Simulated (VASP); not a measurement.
Method: PBE GGA, VASP's PBE PAW potentials (set 64) (plane waves; VASP).

The input files of a VASP run:

File KPOINTS:
```
Automatic mesh
0
Gamma
 4 4 5
0 0 0
```

POSCAR:
```
TiO2
1
    4.5179630000     0.0000000000     0.0000000000
    0.0000000000     4.5179630000     0.0000000000
    0.0000000000     0.0000000000     2.9065360000
Ti O
2 4
Direct
  0.5000000000   0.5000000000   0.0000000000
  0.0000000000   0.0000000000   0.5000000000
  0.6956800000   0.6956800000   0.5000000000
  0.3043200000   0.3043200000   0.5000000000
  0.8043200000   0.1956800000   0.0000000000
  0.1956800000   0.8043200000   0.0000000000
```

### INCAR
```
SYSTEM = TiO2
PREC = Accurate
ENCUT = 400
EDIFF = 1E-6
NELM = 100
ALGO = Normal
LREAL = .FALSE.
LASPH = .TRUE.
ISMEAR = -1
SIGMA = 0.02
GGA = PE
LMAXMIX = 4
LWAVE = .FALSE.
LCHARG = .FALSE.
ISIF = 2
```

POTCAR, in this order: Ti_sv O (PBE.64 set). Program: vasp_std.

The run wrote:

### OUTCAR
```
 ion  position               nearest neighbor table
   1  0.500  0.500  0.000-   3 1.92   4 1.92   3 1.92   4 1.92   5 1.94   6 1.94
   2  0.000  0.000  0.500-   5 1.92   6 1.92   5 1.92   6 1.92   3 1.94   4 1.94
   3  0.696  0.696  0.500-   1 1.92   1 1.92   2 1.94
   4  0.304  0.304  0.500-   1 1.92   1 1.92   2 1.94
   5  0.804  0.196  0.000-   2 1.92   2 1.92   1 1.94
   6  0.196  0.804  0.000-   2 1.92   2 1.92   1 1.94
  LATTYP: Found a simple tetragonal cell.
 ALAT       =     4.5179630000
 C/A-ratio  =     0.6433288630
 Subroutine PRICEL returns:
 Original cell was already a primitive cell.
 Subroutine GETGRP returns: Found 16 space group operations
The static configuration has the point symmetry D_2h.
 The point group associated with its full space group is D_4h.
The dynamic configuration has the point symmetry D_2h.
 Subroutine INISYM returns: Found 16 space group operations
 Subroutine IBZKPT returns following result:
 Found     18 irreducible k-points:

 Following reciprocal coordinates:
            Coordinates               Weight
  0.000000  0.000000  0.000000      1.000000
  0.250000  0.000000  0.000000      4.000000
  0.500000  0.000000  0.000000      2.000000
...
```

OSZICAR:
```
       N       E                     dE             d eps       ncg     rms          rms(c)
DAV:   1     0.626753722313E+03    0.62675E+03   -0.21978E+04  1008   0.175E+03
DAV:   2     0.261338108632E+02   -0.60062E+03   -0.57943E+03  1148   0.546E+02
DAV:   3    -0.647855850493E+02   -0.90919E+02   -0.88570E+02  1540   0.199E+02
DAV:   4    -0.700878082941E+02   -0.53022E+01   -0.52969E+01  1352   0.467E+01
DAV:   5    -0.703146280470E+02   -0.22682E+00   -0.22679E+00  1380   0.797E+00    0.345E+01
DAV:   6    -0.536774200498E+02    0.16637E+02   -0.11018E+02  1220   0.105E+02    0.119E+01
DAV:   7    -0.535252573385E+02    0.15216E+00   -0.13453E+01  1280   0.296E+01    0.846E+00
DAV:   8    -0.536332054479E+02   -0.10795E+00   -0.35913E+00  1264   0.179E+01    0.403E+00
DAV:   9    -0.534589402390E+02    0.17427E+00   -0.17516E+00  1236   0.121E+01    0.122E+00
DAV:  10    -0.534607621063E+02   -0.18219E-02   -0.11250E-01  1284   0.272E+00    0.258E-01
DAV:  11    -0.534604680229E+02    0.29408E-03   -0.79176E-03  1284   0.729E-01    0.775E-02
DAV:  12    -0.534604727973E+02   -0.47743E-05   -0.59060E-04  1300   0.177E-01    0.480E-02
DAV:  13    -0.534604558904E+02    0.16907E-04   -0.33339E-05  1340   0.603E-02    0.145E-02
DAV:  14    -0.534604554000E+02    0.49034E-06   -0.90987E-06  1300   0.313E-02
   1 F= -.53460455E+02 E0= -.53460455E+02  d E =-.301054E-13
```

**OUTCAR**
```
------------------------ aborting loop because EDIFF is reached ----------------------------------------
  FORCE on cell =-STRESS in cart. coord.  units (eV):
  Direction    XX          YY          ZZ          XY          YZ          ZX
  --------------------------------------------------------------------------------------
  Total        4.3893636      4.3893636      5.6473254     -0.0000000      0.0000000      0.0000000
  in kB      118.5362242    118.5362242    152.5079020     -0.0000000      0.0000000      0.0000000
  external PRESSURE =     129.8601168 kB  Pullay stress =       0.0000000 kB
  volume of cell :       59.33
      direct lattice vectors                 reciprocal lattice vectors
     4.517963000  0.000000000  0.000000000     0.221338687  0.000000000  0.000000000
     0.000000000  4.517963000  0.000000000     0.000000000  0.221338687  0.000000000
     0.000000000  0.000000000  2.906536000     0.000000000  0.000000000  0.344052164
 POSITION                                       TOTAL-FORCE (eV/Angst)
 -----------------------------------------------------------------------------------
      2.25898      2.25898      0.00000         0.000000      0.000000      0.000000
      0.00000      0.00000      1.45327         0.000000      0.000000      0.000000
      3.14306      3.14306      1.45327         0.203676      0.203676     -0.000000
      1.37491      1.37491      1.45327        -0.203676     -0.203676      0.000000
      3.63389      0.88407      0.00000        -0.203676      0.203676     -0.000000
      0.88407      3.63389      0.00000         0.203676     -0.203676      0.000000
 -----------------------------------------------------------------------------------
    total drift:                               -0.000000      0.000000     -0.000000
  FREE ENERGIE OF THE ION-ELECTRON SYSTEM (eV)
  ---------------------------------------------------
  free  energy   TOTEN  =       -53.4604554000 eV

  energy  without entropy=      -53.4604554000  energy(sigma->0) =      -53.46045540
```
(Selected blocks of OUTCAR.)

At this cut-off the stress carries a Pulay error, which pulls relaxed volumes low.

The structure is rutile TiO2 from a computed database's entry, with the cell rescaled; how it stands against other phases isn't given here. The cell was not relaxed at this level, and the large positive pressure shows that it is compressed. The k-mesh is coarse (spacing up to 0.43 per Å, 2π included), so the numbers may not be converged in it. The run is one of a series of settings (KPOINTS 4×4×5 Γ-centred mesh against the base run), some of them coarse on purpose.
